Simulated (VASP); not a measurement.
# Sr2YReO6: single point with r2SCAN

Sr2YReO6, a slab with vacuum:

```
CELL_PARAMETERS angstrom
-5.84452 0.00000 0.00000
-2.91498 5.05314 0.00000
0.00000 0.00000 -15.88393
ATOMIC_POSITIONS crystal
Re 0.01524 0.95272 0.95499
O 0.64921 0.13997 0.86923
O 0.10860 0.64675 0.88643
O 0.96157 0.40668 0.72912
O 0.46949 0.94532 0.74216
O 0.45928 0.49435 0.76347
O 0.14710 0.10354 0.88430
Y 0.28710 0.31457 0.81411
Sr 0.61251 0.66642 0.89409
Sr 0.98894 0.92865 0.72594
```

The cell was built by a generator and needn't be a form met in nature.

```
Program             : VASP 6.6.1
Task                : single point
Functional          : r2SCAN
Potentials or basis : VASP PAW PBE potentials, release 64 (Re, O, Y_sv, Sr_sv)
Cutoff              : 520 eV
k mesh              : 4 × 4 × 1, shifted
Occupations         : gaussian, width 0.0475 eV
Spin                : no spin polarisation
```

```json
{"Largest force": "6.450 eV/Å", "Band gap on the k mesh": "none (metal or under the smearing width)", "Valence electrons inside the program's atomic spheres": "Re 5.71; O 4.94, 5.03, 4.85, 4.86, 4.96, 5.04; Y 11.00; Sr 8.01, 7.96"}
```

Forces in eV/Å, atoms in the order of the input:
```
Re   1.315  0.295  5.565
O   -3.949 -2.832 -4.240
O    0.838  3.948 -4.326
O    0.231 -0.091 -0.273
O    0.171 -0.410 -0.054
O   -2.222  2.283  1.031
O    2.274 -1.364 -3.929
Y    1.457 -1.954  3.702
Sr   0.074 -0.642  2.913
Sr  -0.190  0.768 -0.388
```

Levels at points of the mesh, in eV from the Fermi level:
```csv
k point,band 34,band 35,band 36,band 37,band 38,band 39,band 40,band 41
"(0.12, 0.00, 0.00)",-0.45,-0.30,-0.24,-0.10,0.06,0.12,0.60,1.29
```

Run time: 20 min on 1 thread of Intel(R) Xeon(R) 6975P-C (Granite Rapids), with other jobs on the host, peak memory 0.8 GiB.

Caveat: the PAW data sets were made with another functional, which shifts forces and pressure a little. Spin-orbit coupling is left out, which matters for the levels of Re.
